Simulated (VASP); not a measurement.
Input:

```
Ti
1.0
    1.35758    -2.35140     0.00000
    1.35758     2.35140     0.00000
    0.00000     0.00000     4.33678
Ti
2
Direct
  0.33333   0.66667   0.25000
  0.66667   0.33333   0.75000
```

Method: PBEsol GGA, VASP's PBE PAW potentials (set 64) (plane waves; VASP 6.6.1). Run with 500 eV cut-off, 15×15×9 Γ-centred mesh, first-order Methfessel-Paxton smearing of 0.10 eV, potentials Ti_sv.

The ions, cell shape and volume at an external pressure of 30.0 GPa are relaxed. Which structure does the run end with?

```
Ti
1.0
    1.35834    -2.35271     0.00000
    1.35834     2.35271     0.00000
    0.00000     0.00000     4.33798
Ti
2
Cartesian
  1.35834   0.78424   1.08449
  1.35834  -0.78424   3.25348
```
Space group P6_3/mmc (194), at a tolerance of 0.03 Å.

How do energy and volume change from the first to the last step?

The energy (σ→0) changes by -3.6 meV/atom and the volume by +0.1 %, in 3 ionic steps.

The compound is Ti in the hcp structure. This run relaxes it under an external pressure of 30 GPa. Symmetry was kept, so distortions that lower it aren't found.
